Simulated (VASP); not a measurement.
```
CELL_PARAMETERS angstrom
      0.00000     2.76273     2.73290
      2.76248     0.00000     2.73290
      2.76248     2.76273     0.00000
ATOMIC_POSITIONS crystal
  Ce 0.00000 0.00000 0.00000
  O  0.25000 0.25000 0.25000
  O  0.73569 0.76431 0.76431
```

The base run (VASP): PBE GGA, plane waves, VASP's PBE PAW potentials (set 64). Numerical set-up: 520 eV cut-off, 6×6×6 Γ-centred mesh, Gaussian smearing of 0.050 eV, potentials Ce O.

One setting is varied; ΔE counts from the most expensive setting. The base run took about 50 core-seconds. Times come from single runs on busy shared machines, so they are rough: good to a factor of about 2.

Pressures at a finite cut-off, here 520 eV, hold a Pulay part, which wasn't tested here. From the 4×4×4 mesh on, the small jumps in pressure go with the number of electronic steps, not with the mesh density: they are scatter from where self-consistency stopped, and don't show how the pressure converges with the mesh.

```csv
setting,cost over the base run,electronic steps,ΔE (meV/atom),pressure (GPa)
KPOINTS 2×2×2 Γ-centred mesh,about 1/6,21,58.4,-1.06
KPOINTS 4×4×4 Γ-centred mesh,about 1/3,19,0.1,-3.40
KPOINTS 5×5×5 Γ-centred mesh,within a factor of 2,21,0.0,-3.52
base run,reference,22,0.0,-3.52
KPOINTS 7×7×7 Γ-centred mesh,within a factor of 2,19,0.0,-3.39
KPOINTS 9×9×9 Γ-centred mesh,about 3 times,21,0.0,-3.51
KPOINTS 11×11×11 Γ-centred mesh,about 4 times,19,0.0,-3.37
```

Left out are runs that failed, have no time on record or changed the cell.

The compound is CeO2 in the fluorite structure. The cell was not relaxed at this level, it is distorted from the ideal structure.
